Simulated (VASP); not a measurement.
**Al$_{2}$Ga$_{2}$Sb$_{4}$ (ordered alloy cell): computed properties**

All values below come from PBEsol GGA, VASP's PBE PAW potentials (set 64) (plane waves; VASP).

For Al2Ga2Sb4, the space group is P-4m2 (115) and the smallest tetragonal cell (four atoms, AlGaSb2) comes out as a = b = 4.3411 Å, c = 6.1373 Å, α = β = γ = 90.00°. The coordinates below are for the eight-atom cell with a = b = 6.1392 Å, which holds two of these. The volume per atom comes out as 28.91 Å³/atom and the density is 4.88 g/cm³.

```
CELL_PARAMETERS angstrom
      6.13920     0.00000     0.00000
      0.00000     6.13920     0.00000
      0.00000     0.00000     6.13726
ATOMIC_POSITIONS crystal
  Ga 0.00000 0.00000 0.00000
  Ga 0.50000 0.50000 0.00000
  Sb 0.25000 0.25000 0.24834
  Sb 0.75000 0.75000 0.24834
  Sb 0.75000 0.25000 0.75166
  Sb 0.25000 0.75000 0.75166
  Al 0.50000 0.00000 0.50000
  Al 0.00000 0.50000 0.50000
```

The structure was generated: Al2Ga2Sb4 was put into an ordered model structure (P-4m2), which need not be its known phase. It was relaxed first. Symmetry was kept, so distortions that lower it aren't found.
